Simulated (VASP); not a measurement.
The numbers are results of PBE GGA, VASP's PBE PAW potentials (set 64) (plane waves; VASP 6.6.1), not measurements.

A VASP calculation is set up with these files.

### KPOINTS
```
Automatic mesh
0
Gamma
10 10 10
0 0 0
```

File POSCAR:
```
Ge
5.7486240
  0.0000000000   0.5000000411   0.5000000411
  0.5000000411   0.0000000000   0.5000000411
  0.5000000411   0.5000000411   0.0000000000
Ge
2
Cartesian
  0.0000000000  -0.0086977336  -0.0000000000
  0.2500000206   0.2500000206   0.2500000206
```

INCAR:
```
! general
SYSTEM  = Ge
PREC    = Accurate
ENCUT   = 480   ! plane-wave cut-off (eV)
LREAL   = .False.   ! projection in real space or not
LASPH   = .True.

! electronic loop
EDIFF   = 1E-7
NELM    = 100
ALGO    = Normal   ! blocked Davidson
LMAXMIX = 4   ! l cut-off of mixed one-centre charges

! smearing
ISMEAR  = 1   ! Methfessel-Paxton
SIGMA   = 0.1

! functional
GGA     = PE   ! PBE

! ions
ISIF    = 2   ! forces and stress, cell fixed

! output
LWAVE   = .False.
LCHARG  = .False.
```

POTCAR, in this order: Ge_d (PBE.64 set). Program: vasp_std.

The resulting files:

OSZICAR:
```
       N       E                     dE             d eps       ncg     rms          rms(c)
DAV:   1     0.157289450277E+03    0.15729E+03   -0.14879E+04  6264   0.399E+03
DAV:   2     0.109179496748E+02   -0.14637E+03   -0.14407E+03  6188   0.511E+02
DAV:   3    -0.848035011936E+01   -0.19398E+02   -0.19267E+02  6720   0.143E+02
DAV:   4    -0.908317066915E+01   -0.60282E+00   -0.60177E+00  7046   0.292E+01
DAV:   5    -0.909343067147E+01   -0.10260E-01   -0.10258E-01  6968   0.393E+00    0.301E+00
DAV:   6    -0.904634985457E+01    0.47081E-01   -0.20713E-02  6696   0.171E+00    0.180E+00
DAV:   7    -0.901834737122E+01    0.28002E-01   -0.51259E-02  6356   0.236E+00    0.154E-01
DAV:   8    -0.902006359754E+01   -0.17162E-02   -0.70238E-03  7206   0.134E+00    0.565E-02
DAV:   9    -0.902005935647E+01    0.42411E-05   -0.26961E-04  7960   0.325E-01    0.201E-02
DAV:  10    -0.902009632166E+01   -0.36965E-04   -0.12654E-04  6592   0.167E-01    0.534E-03
DAV:  11    -0.902009785139E+01   -0.15297E-05   -0.11391E-05  7776   0.619E-02    0.229E-03
DAV:  12    -0.902009818595E+01   -0.33456E-06   -0.82286E-07  6570   0.122E-02    0.342E-04
DAV:  13    -0.902009814129E+01    0.44658E-07   -0.26118E-08  4130   0.190E-03
   1 F= -.90200981E+01 E0= -.90200482E+01  d E =-.149932E-03
```

**OUTCAR**
```
------------------------ aborting loop because EDIFF is reached ----------------------------------------
  FORCE on cell =-STRESS in cart. coord.  units (eV):
  Direction    XX          YY          ZZ          XY          YZ          ZX
  --------------------------------------------------------------------------------------
  Total        0.1025929      0.0902838      0.1025929      0.0000000      0.0000000     -0.3922347
  in kB        3.4609559      3.0457112      3.4609559      0.0000000      0.0000000    -13.2319795
  external PRESSURE =       3.3225410 kB  Pullay stress =       0.0000000 kB
  volume of cell :       47.49
      direct lattice vectors                 reciprocal lattice vectors
     0.000000000  2.874312236  2.874312236    -0.173954657  0.173954657  0.173954657
     2.874312236  0.000000000  2.874312236     0.173954657 -0.173954657  0.173954657
     2.874312236  2.874312236  0.000000000     0.173954657  0.173954657 -0.173954657
 POSITION                                       TOTAL-FORCE (eV/Angst)
 -----------------------------------------------------------------------------------
      2.87431      5.69862      2.87431         0.000000      0.498754      0.000000
      1.43716      1.43716      1.43716        -0.000000     -0.498754     -0.000000
 -----------------------------------------------------------------------------------
    total drift:                               -0.000000      0.000033     -0.000000
  FREE ENERGIE OF THE ION-ELECTRON SYSTEM (eV)
  ---------------------------------------------------
  free  energy   TOTEN  =        -9.0200981413 eV

  energy  without entropy=       -9.0199482095  energy(sigma->0) =       -9.02004816
```
(Selected blocks of OUTCAR.)

The compound is Ge in the diamond structure. This cell was strained or had an atom moved on purpose.
